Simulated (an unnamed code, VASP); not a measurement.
# GaN: VASP beside the unnamed code, part 3 of 3

Aim: how closely do two programs agree when they are given the same cell, functional and k mesh? The cell is taken from a series of runs on this material, whose earlier steps may have relaxed, scaled, displaced or heated it; both programs get it as it stands.

VASP 6.6.1 and the unnamed code.

So far: VASP: zone-centre phonons, PBE, pair 1; the unnamed code: zone-centre phonons, PBE, pair 1; Side by side; VASP: zone-centre phonons, PBE, pair 2; the unnamed code: zone-centre phonons, PBE, pair 2; Comparison.

### 8. VASP: zone-centre phonons, PBE, pair 3

Level of this step: PBE; plane waves and PAW (Ga_d, N) (VASP).

Second derivatives magnify differences that forces hide, and they need a tight electronic threshold.

File INCAR:

```
SYSTEM = GaN
PREC = Accurate
ENCUT = 600
EDIFF = 1E-08
NELM = 120
ISMEAR = 0
SIGMA = 0.01
LREAL = .FALSE.
ALGO = Normal
GGA = PE
NBANDS = 15
LORBIT = 11
LWAVE = .FALSE.
LCHARG = .FALSE.
ISIF = 2
IBRION = 8
LASPH = .TRUE.
GGA_COMPAT = .FALSE.
EFERMI = MIDGAP
NELMDL = -8
KPAR = 2
```

File POSCAR:

```
GaN
1.0
    3.1478825339      0.0000000000      0.0000000000
   -1.5739412669      2.7817818800      0.0000000000
    0.0000000000      0.0000000000     23.8000000000
Ga N
1 1
Direct
    0.3347630371      0.6695260742      0.4201680672
    0.6652369629      0.3304739258      0.4201680672
```

File KPOINTS:

```
Automatic mesh
0
Gamma
9 9 1
0 0 0
```

PAW data sets: Ga_d and N (PBE family, release 64).

Command:

```console
$ mpirun -np 2 vasp_std
```

Numbers of over 12 decimals in the logs are rounded to 6 here.

The program printed:

```text
[... set-up lines as in an earlier step ...]
 entering main loop
       N       E                     dE             d eps       ncg     rms          rms(c)
DAV:   1     0.125259323925E+03    0.12526E+03   -0.81314E+03   750   0.107E+03
DAV:   2     0.790376732396E+01   -0.11736E+03   -0.10629E+03  1016   0.233E+02
DAV:   3    -0.133433790650E+02   -0.21247E+02   -0.20989E+02   865   0.944E+01
DAV:   4    -0.144201787402E+02   -0.10768E+01   -0.10750E+01  1014   0.274E+01
[...]
DAV:  32    -0.114414102692E+02    0.17023E-07   -0.12895E-08   698   0.165E-03    0.485E-04
DAV:  33    -0.114414102584E+02    0.10761E-07   -0.11360E-08   702   0.124E-03    0.259E-04
DAV:  34    -0.114414102532E+02    0.52551E-08   -0.36428E-09   774   0.726E-04
   1 F= -.11441410E+02 E0= -.11441410E+02  d E =0.000000E+00
 Linear response reoptimize wavefunctions to high precision
DAV:   1    -0.114414102510E+02    0.21505E-08   -0.43939E-09   940   0.453E-04
DAV:   2    -0.114414102511E+02   -0.32742E-10   -0.21748E-10   690   0.150E-04
 Linear response DOF=           6
 Linear response progress:
[...]
RMM:  14    -0.233933517302E+00   -0.65618E-07   -0.11329E-09  1557   0.537E-05    0.243E-06
RMM:  15    -0.233933476888E+00    0.40414E-07    0.40747E-09  1622   0.475E-05    0.803E-07
RMM:  16    -0.233933480793E+00   -0.39045E-08   -0.41541E-09  1553   0.445E-05    0.589E-07
 first order change of Fermi-energy  -0.16982E-01
 force on displaced ion       2 direction 2 :  -0.000 -22.941   0.000
 Linear response progress:
  Degree of freedom:   6/  6
       N       E                     dE             d eps       ncg     rms          rms(c)
RMM:   1    -0.258351041596E+00   -0.25835E+00    0.18060E-01  1510   0.305E+00
RMM:   2    -0.260513891236E+00   -0.21628E-02   -0.68064E-03  1337   0.735E-01    0.123E-01
RMM:   3    -0.261224102198E+00   -0.71021E-03   -0.16113E-03  1511   0.263E-01    0.544E-02
RMM:   4    -0.262190562517E+00   -0.96646E-03   -0.72606E-04  1534   0.143E-01    0.129E-02
[...]
RMM:  16    -0.262184865724E+00    0.66598E-07   -0.63254E-09  1585   0.605E-05    0.171E-06
RMM:  17    -0.262184885885E+00   -0.20161E-07    0.27341E-10  1604   0.526E-05    0.137E-06
RMM:  18    -0.262184885158E+00    0.72741E-09   -0.21527E-09  1587   0.471E-05    0.440E-07
 first order change of Fermi-energy  -0.33599E-04
 force on displaced ion       2 direction 3 :  -0.000  -0.001  -3.242
 Linear response finished
```

Hardware: 2 MPI ranks of Intel Xeon 6975P-C (Granite Rapids), shared host.

Parts of OUTCAR (step 8):

```text
  Total        1.4589548      0.6200289     -0.0341637      0.0000000      0.0000000      0.0000000
  in kB       11.2158931      4.7665482     -0.2626378      0.0000000      0.0000000      0.0000000
  external PRESSURE =       5.2399345 kB  Pullay stress =       0.0000000 kB

 POSITION                                       TOTAL-FORCE (eV/Angst)
 -----------------------------------------------------------------------------------
      0.00000      1.86248     10.00000        -0.000000     -0.002845      0.000000
      1.57394      0.91931     10.00000         0.000000      0.002845      0.000000
 -----------------------------------------------------------------------------------
    total drift:                               -0.000004      0.000147     -0.000120

[... 1 part as in an earlier step ...]

[... 1 further part left out ...]
```

### 9. The unnamed code: zone-centre phonons, PBE, pair 3

The same cell, functional and mesh now go to the unnamed code, which takes its cutoff from its data sets.

The cell is taken from a series of runs on this material, whose earlier steps may have relaxed, scaled, displaced or heated it; both programs get it as it stands.

File input.yaml:

```yaml
crystal:
  lattice:
    - [3.1478825339, 0.0, 0.0]
    - [-1.5739412669, 2.78178188, 0.0]
    - [0.0, 0.0, 23.8]
  atoms:
    - { symbol: Ga, position: [0.3347630371, 0.6695260742, 0.4201680672] }
    - { symbol: "N", position: [0.6652369629, 0.3304739258, 0.4201680672] }
  periodic: [true, true, false]
kpoints:
  mp_grid: { grid: [9, 9, 1] }
hamiltonian:
  xc: pbe
  pseudopotentials: { kind: paw, paw: { folder: soft_1 } }
scf:
  occupations: { method: fixed }
output:
  eigenvalues: true
phonons:
  method: dfpt
```

Command:

```console
$ dft run input.yaml --threads 4 --pin off --max-ram 16384MiB --backend cpu --events-out ev --progress --plain --runs-dir out
```

The program printed:

```text
[...]
Crystal: 2 atoms, lattice volume = 208.410 Å³
Basis set: ecut = 420 eV, 4079 PW (Γ), exchange–correlation on 48×48×320 points (8 copies of the dense FFT grid, shifted against one another)
Bands: 13, of which v1, the nominal top of the filled ones, is band 9 counted from 1 (8 counted from 0)
Symmetry: 4 space group operations
[...]
k-point 2: bands = [... 5 lower, -17.4311, -8.4096, -7.1941, -6.2245, -1.2198, 0.0238 (0.0234°), 1.0038, 1.3523]
  k-point 24: bands = [... 5 lower, -16.6924, -10.2313, -8.2558, -5.9884, 0.0951, 0.7611, 2.8614, 2.9918]
  ° read free of the cell's end (the report's vacuum.weakly_bound_levels)
[...]
ASR residual: 1.624e-4 → 0.000e0 eV/Å²; symmetrization residual: 2.174e-6 eV/Å²
[...]
ASR residual per site (eV/Å²): 1.62e-4 1.13e-4
  Γ frequencies (cm⁻¹): 0.00 0.00 0.00 275.71 733.19 739.54
[...]
[key lines of the parts left out:]
SCF converged after 11 iterations
Free energy (F): -4167.196209 eV
Fermi energy:    -5.281809 eV
```

Run time: 5.8 s. Hardware: 4 threads of AMD EPYC 9R45 (Zen 5), shared host; peak memory 0.74 GiB.

### 10. Differences

Both answers:

```
             quantity  unnamed  VASP  difference
optical mode 1 (cm⁻¹)   275.7  275.0     +0.25 %
optical mode 2 (cm⁻¹)   733.2  725.1     +1.11 %
optical mode 3 (cm⁻¹)   739.5  731.5     +1.09 %
```

Modes are paired by rising frequency, not by their patterns, so a pair may set unlike modes beside each other; they are those without the splitting of longitudinal modes. Where the cell holds vacuum, a pressure given here is an average over it and none of the material.

### 11. Outcome

```yaml
r_m_s_difference_of_the_optical_zone_centre_modes_each_program_s_sorted_by_frequency_zone_centre_phonons_pbe_pair_1: 7.0 cm⁻¹
difference_in_optical_mode_2_zone_centre_phonons_pbe_pair_1: +1.2 %
r_m_s_difference_of_the_optical_zone_centre_modes_each_program_s_sorted_by_frequency_zone_centre_phonons_pbe_pair_2: 7.2 cm⁻¹
difference_in_optical_mode_2_zone_centre_phonons_pbe_pair_2: +1.2 %
r_m_s_difference_of_the_optical_zone_centre_modes_each_program_s_sorted_by_frequency_zone_centre_phonons_pbe_pair_3: 6.6 cm⁻¹
difference_in_optical_mode_2_zone_centre_phonons_pbe_pair_3: +1.1 %
```

The r.m.s. difference of the optical zone-centre modes, each program's sorted by frequency is 7.0 cm⁻¹ (zone-centre phonons, PBE, pair 1). Among the rows given in per cent, the largest difference of the zone-centre phonons, PBE, pair 1 pair is in optical mode 2, +1.2 %. Among the rows given in per cent, the largest difference of the zone-centre phonons, PBE, pair 2 pair is in optical mode 2, +1.2 %. Among the rows given in per cent, the largest difference of the zone-centre phonons, PBE, pair 3 pair is in optical mode 2, +1.1 %. 3 further pairs of this series are not shown here. How closely two codes agree says nothing of how well the functional describes the real material.

[Lines on the potential files, build, host, timing and source positions are cut from VASP's logs without a mark.]

[Logs are printed without paths, hosts, clocks, repeated set-up lines and the standing remarks that a program may print on its own settings, such as how far it seeks lower states.]

[Hosts, paths, dates, database ids (printed as entryN), source tags and the programs' standing remarks are cut or masked in the printed files.]

[VASP runs that did not converge can be left out without a line of their own.]
